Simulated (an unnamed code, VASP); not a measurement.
## Two plane-wave programs on K3Be5

```
K Be
1.0
    -3.27206    3.27206    3.27206
     3.27206   -3.27206    3.27206
     3.27206    3.27206   -3.27206
K Be
3 5
Direct
  0.00000 0.50000 0.50000
  0.50000 0.50000 0.00000
  0.50000 0.00000 0.50000
  0.00000 0.00000 0.00000
  0.00000 0.00000 0.50000
  0.00000 0.50000 0.00000
  0.50000 0.00000 0.00000
  0.50000 0.50000 0.50000
```

Change from the starting cell: species swapped into the Fe5Co3 type (Im-3m, No. 229).

Alike in both runs: task relaxation of cell and atoms; functional PBE; k mesh 4 × 4 × 4; occupations gaussian, width 0.1 eV; no spin polarisation.

|  | VASP | unnamed code |
| --- | --- | --- |
| version | VASP 6.6.1 | unnamed code |
| potentials or method | VASP PAW PBE potentials, release 64 (K_sv, Be) | scalar-relativistic, plane waves, PAW |
| plane-wave cutoff (eV) | 600 | 420 |
| valence electrons in the cell | 37 | 37 |

|  | VASP | unnamed code | unnamed code less VASP |
| --- | --- | --- | --- |
| gap on the k mesh at the Fermi level, each at its own relaxed structure (eV) | none | none | - |
| relaxed volume (Å³/atom) | 23.99 | 23.76 | -0.225 |
| relaxed cell length with the largest relative difference (Å) | 6.294 | 6.274 | -0.0197 |
| energy change over the relaxation (meV/atom) | -161 | -158 | +3.8 |

A gap of «none» marks a metal or a gap that the smearing closes.

Caveats: the volume moved by over 15 %.

Run times:

- unnamed code: 5.8 s of wall time on 1 thread of an AMD EPYC 9R14 (Zen 4), started by `dft run input.yaml --threads 1 --pin off --max-ram 2048MiB --backend cpu --events-out ev --progress --plain --runs-dir out`.

Each run was timed once on a host shared with other jobs, which can slow it. The unnamed code's time covers its whole relaxation, of 5 steps. The unnamed code was a development build. These times show the scale of the cost.
